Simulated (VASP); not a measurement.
OSZICAR of a VASP run on CdI$_{2}$ (1T layered):

### OSZICAR
```
       N       E                     dE             d eps       ncg     rms          rms(c)
DAV:   1     0.143082039310E+03    0.14308E+03   -0.10078E+04  1360   0.106E+03
DAV:   2     0.835227240270E+00   -0.14225E+03   -0.13919E+03  1702   0.255E+02
DAV:   3    -0.660376581090E+01   -0.74390E+01   -0.74282E+01  1626   0.617E+01
DAV:   4    -0.670927440101E+01   -0.10551E+00   -0.10550E+00  2103   0.654E+00
DAV:   5    -0.670964697938E+01   -0.37258E-03   -0.37258E-03  1808   0.395E-01    0.668E+00
RMM:   6    -0.640094568314E+01    0.30870E+00   -0.62911E-01  1360   0.518E+00    0.545E+00
RMM:   7    -0.637556359930E+01    0.25382E-01   -0.20241E-01  1360   0.215E+00    0.202E+00
RMM:   8    -0.637231546781E+01    0.32481E-02   -0.14776E-02  1360   0.103E+00    0.423E-01
RMM:   9    -0.637232330214E+01   -0.78343E-05   -0.18348E-03  1360   0.316E-01    0.112E-01
RMM:  10    -0.637231631777E+01    0.69844E-05   -0.21972E-04  1363   0.111E-01    0.323E-02
RMM:  11    -0.637232403582E+01   -0.77181E-05   -0.57068E-05  1146   0.555E-02
   1 F= -.63723240E+01 E0= -.63723240E+01  d E =-.637232E+01
       N       E                     dE             d eps       ncg     rms          rms(c)
DAV:   1    -0.637358963208E+01   -0.12733E-02   -0.62566E-02  1628   0.110E+00    0.112E-01
RMM:   2    -0.637377758203E+01   -0.18795E-03   -0.20951E-03  1276   0.239E-01    0.350E-02
RMM:   3    -0.637379258129E+01   -0.14999E-04   -0.17317E-04  1152   0.905E-02    0.254E-02
RMM:   4    -0.637379423608E+01   -0.16548E-05   -0.32266E-05  1046   0.434E-02
   2 F= -.63737942E+01 E0= -.63737942E+01  d E =-.147020E-02
       N       E                     dE             d eps       ncg     rms          rms(c)
DAV:   1    -0.637388684350E+01   -0.94262E-04   -0.56595E-01  1379   0.331E+00    0.367E-01
RMM:   2    -0.637560208062E+01   -0.17152E-02   -0.19105E-02  1346   0.753E-01    0.120E-01
RMM:   3    -0.637575415368E+01   -0.15207E-03   -0.17187E-03  1229   0.295E-01    0.826E-02
RMM:   4    -0.637576856182E+01   -0.14408E-04   -0.31671E-04  1164   0.138E-01    0.271E-02
RMM:   5    -0.637577512261E+01   -0.65608E-05   -0.61917E-05  1091   0.620E-02
   3 F= -.63757751E+01 E0= -.63757751E+01  d E =-.345109E-02
```

### Question
Which electronic solver shows in the log?

### Answer
It is blocked Davidson (ALGO = Normal, or the opening steps of other solvers) and then RMM-DIIS (ALGO = Fast or VeryFast). The INCAR had ALGO = Fast.

### Question
Can the final energy be trusted as converged?

### Answer
The calculation finished and met its thresholds. It stopped with EDIFF = 1E-5, NELM = 100, NSW = 20 and EDIFFG = -0.03 after 3 ionic steps (PBEsol GGA, plane waves, VASP's PBE PAW potentials (set 64)). Without a dispersion term in the relaxation, distances and binding between the weakly bound layers, chains or molecules are unreliable, and so is what depends on them.

The compound is CdI2 in the 1T layered structure. This run relaxes the ions in a fixed cell. Symmetry was kept, so distortions that lower it aren't found.
